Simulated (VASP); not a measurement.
All values below come from PBE GGA, VASP's PBE PAW potentials (set 64) (plane waves; VASP).

VASP input:

KPOINTS:
```
Automatic mesh
0
Gamma
6 6 1
0 0 0
```

File POSCAR:
```
Ca(210) slab
1
    6.7665599128     0.0000000000     0.0000000000
    4.5110402719     5.0434964749     0.0000000000
    0.0000000000     0.0000000000    29.6766007185
Ca
12
Direct
  0.3467225926   0.3467225926   0.2727837733
  0.6486051654   0.6486051654   0.3142342243
  0.9508135388   0.9508135388   0.3528794277
  0.2520784060   0.2520784060   0.3949920808
  0.5502141874   0.5502141874   0.4370707774
  0.8497565306   0.8497565306   0.4788193911
  0.1502434694   0.1502434694   0.5211806089
  0.4497858126   0.4497858126   0.5629292226
  0.7479215940   0.7479215940   0.6050079192
  0.0491864612   0.0491864612   0.6471205723
  0.3513948346   0.3513948346   0.6857657757
  0.6532774074   0.6532774074   0.7272162267
```

**INCAR**
```
ISMEAR  =  1   # Methfessel-Paxton
NELM  =  100   # most electronic steps
EDIFF  =  1E-6   # SCF stop (eV)
LWAVE  =  .FALSE.
ENCUT  =  400   # plane-wave cut-off (eV)
SYSTEM  =  Ca(210) slab
LVHAR  =  .TRUE.
LCHARG  =  .FALSE.
DIPOL  =  0.5 0.5 0.5
GGA  =  PE
LORBIT  =  11   # lm-projected
SIGMA  =  0.1   # width (eV)
LASPH  =  .TRUE.
LDIPOL  =  .TRUE.
IDIPOL  =  3
ALGO  =  Normal
PREC  =  Normal
NELMIN  =  4
LREAL  =  .FALSE.
```

POTCAR, in this order: Ca_sv (PBE.64 set). Program: vasp_std. Read from the step before: WAVECAR.

The run wrote:

File OSZICAR:
```
       N       E                     dE             d eps       ncg     rms          rms(c)
DAV:   1    -0.207720820644E+02   -0.20772E+02   -0.53102E-04  2264   0.511E-02    0.280E-02
DAV:   2    -0.207725997185E+02   -0.51765E-03   -0.51115E-03  2272   0.155E-01    0.641E-02
DAV:   3    -0.207719532299E+02    0.64649E-03   -0.23356E-03  2312   0.123E-01    0.426E-03
DAV:   4    -0.207719602052E+02   -0.69753E-05   -0.78934E-05  2208   0.135E-02    0.134E-03
DAV:   5    -0.207719603602E+02   -0.15497E-06   -0.31498E-06  1656   0.384E-03
   1 F= -.20771960E+02 E0= -.20768242E+02  d E =-.111560E-01
```

OUTCAR:
```
------------------------ aborting loop because EDIFF is reached ----------------------------------------
  FORCE on cell =-STRESS in cart. coord.  units (eV):
  Direction    XX          YY          ZZ          XY          YZ          ZX
  --------------------------------------------------------------------------------------
  Total       -1.1121659     -1.8637314     -0.3834345      0.4201375      0.1366356      0.3055264
  in kB       -1.7594072     -2.9483571     -0.6065798      0.6646427      0.2161528      0.4833319
  external PRESSURE =      -1.7714480 kB  Pullay stress =       0.0000000 kB
  volume of cell :     1012.78
      direct lattice vectors                 reciprocal lattice vectors
     6.766559913  0.000000000  0.000000000     0.147785583 -0.132183440  0.000000000
     4.511040272  5.043496475  0.000000000     0.000000000  0.198275146  0.000000000
     0.000000000  0.000000000 29.676600719     0.000000000  0.000000000  0.033696582
 POSITION                                       TOTAL-FORCE (eV/Angst)
 -----------------------------------------------------------------------------------
      3.91020      1.74869      8.09530        -0.022380     -0.010008      0.002445
      7.31471      3.27124      9.32540         0.002399      0.001073      0.003386
     10.72289      4.79542     10.47226        -0.006501     -0.002907      0.007814
      2.84284      1.27136     11.72202         0.004211      0.001883      0.009640
      6.20510      2.77500     12.97077        -0.002991     -0.001338      0.020155
      9.58321      4.28574     14.20973         0.011142      0.004983      0.000908
      1.69439      0.75775     15.46687        -0.011142     -0.004983     -0.000908
      5.07250      2.26849     16.70583         0.002991      0.001338     -0.020155
      8.43476      3.77214     17.95458        -0.004211     -0.001883     -0.009640
      0.55471      0.24807     19.20434         0.006501      0.002907     -0.007814
      3.96289      1.77226     20.35120        -0.002399     -0.001073     -0.003386
      7.36740      3.29480     21.58131         0.022380      0.010008     -0.002445
 -----------------------------------------------------------------------------------
    total drift:                                0.000000      0.000000      0.000000
  FREE ENERGIE OF THE ION-ELECTRON SYSTEM (eV)
  ---------------------------------------------------
  free  energy   TOTEN  =       -20.7719603602 eV

  energy  without entropy=      -20.7608043277  energy(sigma->0) =      -20.76824168

 total charge

# of ion       s       p       d       tot
------------------------------------------
    1        2.106   5.815   0.127   8.048
    2        2.091   5.828   0.145   8.063
    3        2.085   5.830   0.159   8.074
    4        2.084   5.831   0.164   8.079
    5        2.084   5.831   0.162   8.077
    6        2.086   5.830   0.161   8.076
    7        2.086   5.830   0.161   8.076
    8        2.084   5.831   0.162   8.077
    9        2.084   5.831   0.164   8.079
   10        2.085   5.830   0.159   8.074
   11        2.091   5.828   0.145   8.063
   12        2.106   5.815   0.127   8.048
--------------------------------------------------
tot         25.071  69.928   1.836  96.835
```
(Selected blocks of OUTCAR.)

The cell is a thin slab with vacuum, built from Ca (fcc): (210) face.
